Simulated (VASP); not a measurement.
Write the native input for VASP 6.6.1 that does the following.

| Item | Value |
| --- | --- |
| Task | single point |
| Functional | PBE0(alpha) |
| Potentials or basis | VASP PAW PBE potentials, release 64 (Hf_pv, Ge_d) |
| Cutoff | 520 eV |
| k mesh | 4 × 4 × 4 |
| Occupations | fermi-dirac, width 0.05 eV |
| Spin | no spin polarisation |
| Share of exact exchange | 0.3 |
| Grid for exact exchange (PRECFOCK) | Fast |
| Exchange at q = 0 | truncated |
| Further INCAR settings | ALGO = Normal; EDIFF = 1e-06; NBANDS = 19 |

The system is HfGe.

```
Hf Ge
1.0
     3.21967    0.00000    0.00000
     0.00000    3.21967    0.00000
     0.00000    0.00000    4.10843
Hf Ge
1 1
Direct
  0.50000 0.50000 0.00000
  0.00000 0.00000 0.00000
```

The cell was built by a generator and needn't be a form met in nature.

One way to write it, as run:

POSCAR

```
HfGe
1.0
    3.2196660000      0.0000000000      0.0000000000
    0.0000000000      3.2196660000      0.0000000000
    0.0000000000      0.0000000000      4.1084277000
Hf Ge
1 1
Direct
    0.5000000000      0.5000000000      0.0000000000
    0.0000000000      0.0000000000      0.0000000000
```

INCAR.step1

```
ALGO     = Normal         # electronic algorithm
EDIFF    = 1E-5           # SCF threshold, eV
ENCUT    = 520            # plane-wave cutoff, eV
GGA      = PE             # functional
ISIF     = 2              # what is computed and relaxed
ISMEAR   = -1             # smearing method
LASPH    = T              # aspherical terms in the spheres
LCHARG   = F              # write CHGCAR
LREAL    = F              # projectors in reciprocal space
LWAVE    = T              # write WAVECAR
NBANDS   = 19             # bands
NELM     = 60             # most SCF steps
PREC     = Accurate       # precision mode
SIGMA    = 0.05           # smearing width, eV
```

INCAR.step2

```
AEXX     = 0.3            # exact-exchange fraction
ALGO     = Normal         # electronic algorithm
EDIFF    = 1E-6           # SCF threshold, eV
ENCUT    = 520            # plane-wave cutoff, eV
GGA      = PE             # functional
HFRCUT   = -1           
ISIF     = 2              # what is computed and relaxed
ISMEAR   = -1             # smearing method
ISTART   = 1            
LASPH    = T              # aspherical terms in the spheres
LCHARG   = F              # write CHGCAR
LHFCALC  = T              # exact exchange
LREAL    = F              # projectors in reciprocal space
LWAVE    = F              # write WAVECAR
NBANDS   = 19             # bands
NELM     = 60             # most SCF steps
PREC     = Accurate       # precision mode
PRECFOCK = Fast         
SIGMA    = 0.05           # smearing width, eV
```

KPOINTS

```
k-points
0
Gamma
  4 4 4
```

Potentials or basis: VASP PAW PBE potentials, release 64 (Hf_pv, Ge_d).

Run with:

```console
$ cat potpaw_PBE.64/Hf_pv/POTCAR potpaw_PBE.64/Ge_d/POTCAR > POTCAR
$ cp INCAR.step1 INCAR
$ mpirun -np 1 vasp_std > vasp.out
$ cp INCAR.step2 INCAR
$ mpirun -np 1 vasp_std > vasp.out
```

It gave:

```yaml
Pressure: 60.7 GPa
Band_gap_on_the_k_mesh: none (metal or under the smearing width)
```

Caveat: the k mesh is coarse (spacing up to 0.49 Å⁻¹), so the values aren't converged, least of all with exact exchange; the pressure on the cell as given is tens of GPa; the PAW data sets were made with another functional, which shifts forces and pressure a little.

It took 23 min on 1 thread of AMD EPYC 7571, with other jobs on the host, peak memory 0.14 GiB.
